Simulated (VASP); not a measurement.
Level of theory: PBEsol GGA, VASP's PBE PAW potentials (set 64) (plane waves; VASP 6.6.1).

The input files of a VASP run:

POSCAR:
```
MoSe2 bilayer
3.2707730
  1.0000000324   0.0000000000   0.0000000000
 -0.5000000162   0.8660255493   0.0000000000
  0.0000000000   0.0000000000   8.0106206208
Mo Se
2 4
Cart
  0.5000005162   0.2886748944   3.0012235346
 -0.0000005000   0.5773506549   5.0093970862
 -0.0000005000   0.5773506549   3.5108926180
 -0.0000005000   0.5773506549   2.4922886767
  0.5000005162   0.2886748944   5.5183319441
  0.5000005162   0.2886748944   4.4997280028
```

**KPOINTS**
```
Automatic mesh
0
Gamma
12 12 1
0 0 0
```

**INCAR**
```
! general
SYSTEM =MoSe2 bilayer
PREC   =Normal
ENCUT  =400
LREAL  =.False.
LASPH  =.True.

! electronic loop
EDIFF  =1E-6
NELM   =100
NELMIN =4
ALGO   =Normal
LMAXMIX=4

! smearing
ISMEAR =0
SIGMA  =0.05

! functional
GGA    =PS

! output
LWAVE  =.False.
LCHARG =.False.
LORBIT =11
LVHAR  =.True.
```

POTCAR, in this order: Mo_sv Se (PBE.64 set). Program: vasp_std. Read from the step before: WAVECAR.

**Question.** Predict the energy per atom (σ→0).

**Answer.** 
The energy per atom (σ→0) is -7.203 eV/atom.

### OSZICAR
```
       N       E                     dE             d eps       ncg     rms          rms(c)
DAV:   1    -0.432206562167E+02   -0.43221E+02   -0.84483E-04  1443   0.233E-01    0.127E-02
DAV:   2    -0.432206399983E+02    0.16218E-04   -0.12316E-04  1563   0.691E-02    0.660E-03
DAV:   3    -0.432206395976E+02    0.40074E-06   -0.83310E-06  1281   0.170E-02    0.303E-03
DAV:   4    -0.432206396330E+02   -0.35439E-07   -0.16012E-06   910   0.626E-03
   1 F= -.43220640E+02 E0= -.43220640E+02  d E =-.247858E-24
```

The cell is a sheet with vacuum, built from MoSe2 (2H layered).
